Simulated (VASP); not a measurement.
These are PBEsol GGA, VASP's PBE PAW potentials (set 64) (plane waves; VASP) values and carry that method's errors.

A VASP calculation is set up with these files.

File POSCAR:
```
Ta
1
   -1.6419152816     1.6419152816     1.6419152816
    1.6419152816    -1.6419152816     1.6419152816
    1.6419152816     1.6419152816    -1.6419152816
Ta
1
Direct
  0.0000000000   0.0000000000   0.0000000000
```

File KPOINTS:
```
k-points along high-symmetry lines
15
Line-mode
Reciprocal
  0.000000   0.000000   0.000000 ! GAMMA
  0.500000  -0.500000   0.500000 ! H

  0.500000  -0.500000   0.500000 ! H
  0.000000  -0.000000   0.500000 ! N

  0.000000  -0.000000   0.500000 ! N
  0.000000   0.000000   0.000000 ! GAMMA

  0.000000   0.000000   0.000000 ! GAMMA
  0.250000   0.250000   0.250000 ! P

  0.250000   0.250000   0.250000 ! P
  0.500000  -0.500000   0.500000 ! H

  0.250000   0.250000   0.250000 ! P
  0.000000  -0.000000   0.500000 ! N
```

### INCAR
```
ALGO = Normal
EDIFF = 1E-7
ENCUT = 400
GGA = PS
ICHARG = 11
ISMEAR = 0
LASPH = .TRUE.
LCHARG = .FALSE.
LMAXMIX = 6
LORBIT = 11
LREAL = .FALSE.
LWAVE = .FALSE.
NELM = 100
PREC = Accurate
SIGMA = 0.05
SYSTEM = Ta
```

POTCAR, in this order: Ta_pv (PBE.64 set). Program: vasp_std. Read from the step before: CHGCAR.

Output of the run:

File OSZICAR:
```
       N       E                     dE             d eps       ncg     rms          rms(c)
DAV:   1     0.370655430076E+02    0.37066E+02   -0.58212E+03  1620   0.957E+02
DAV:   2    -0.126024806996E+02   -0.49668E+02   -0.48872E+02  2069   0.220E+02
DAV:   3    -0.132175907215E+02   -0.61511E+00   -0.59508E+00  1961   0.238E+01
DAV:   4    -0.132223088380E+02   -0.47181E-02   -0.46758E-02  1936   0.149E+00
DAV:   5    -0.132223495946E+02   -0.40757E-04   -0.40735E-04  1894   0.104E-01
DAV:   6    -0.132223504576E+02   -0.86297E-06   -0.86320E-06  2080   0.928E-03
DAV:   7    -0.132223504813E+02   -0.23668E-07   -0.23423E-07  1693   0.934E-04
   1 F= -.13222350E+02 E0= -.13219591E+02  d E =-.551859E-02
```

OUTCAR:
```
 val. band max:        6.1379968164   @ k =   0.0000   0.0000   0.0357

 cond. band min:       6.1591801251   @ k =   0.0357  -0.0357   0.0357



 k-point     1 :       0.0000    0.0000    0.0000
  band No.  band energies     occupation
      1     -27.5013      2.00000
      2     -27.5013      2.00000
      3     -27.5013      2.00000
      4      -2.5355      2.00000
      5       6.1768      0.32683
      6       6.1768      0.32683
      7       6.1768      0.32682
      8       9.5093      0.00000
      9       9.5093      0.00000

 k-point     2 :       0.0357   -0.0357    0.0357
  band No.  band energies     occupation
      1     -27.5252      2.00000
      2     -27.5117      2.00000
      3     -27.5117      2.00000
      4      -2.4179      2.00000
      5       6.1592      0.63017
      6       6.1592      0.63016
      7       6.2320      0.01101
      8       9.3070      0.00000
      9       9.5770      0.00000

 k-point     3 :       0.0714   -0.0714    0.0714
  band No.  band energies     occupation
      1     -27.5935      2.00000
      2     -27.5428      2.00000
      3     -27.5428      2.00000
      4      -2.0726      2.00000
      5       6.1180      1.50473
      6       6.1180      1.50473
      7       6.3969      0.00000
      8       8.7563      0.00000
      9       9.7713      0.00000

 k-point     4 :       0.1071   -0.1071    0.1071
  band No.  band energies     occupation
      1     -27.6963      2.00000
      2     -27.5929      2.00000
      3     -27.5929      2.00000
      4      -1.5223      2.00000
      5       6.0841      1.89934
      6       6.0841      1.89934
      7       6.6688      0.00000
      8       7.9789      0.00000
      9      10.0637      0.00000

 k-point     5 :       0.1429   -0.1429    0.1429
  band No.  band energies     occupation
      1     -27.8201      2.00000
      2     -27.6600      2.00000
      3     -27.6600      2.00000
      4      -0.8035      2.00000
...
```

The density is held fixed in this step, so its total energy and stress have no physical meaning. Ta is a metal: the printed band maximum and minimum are only levels on either side of the Fermi level, not the edges of a gap. That Fermi level and the occupations come from the k-points on the lines alone, so the true ones must be taken from the run on a regular mesh. Unless said otherwise, spin-orbit coupling is left out, though it shifts the bands of the heavy elements here.

The compound is Ta in the bcc structure. It was relaxed first.
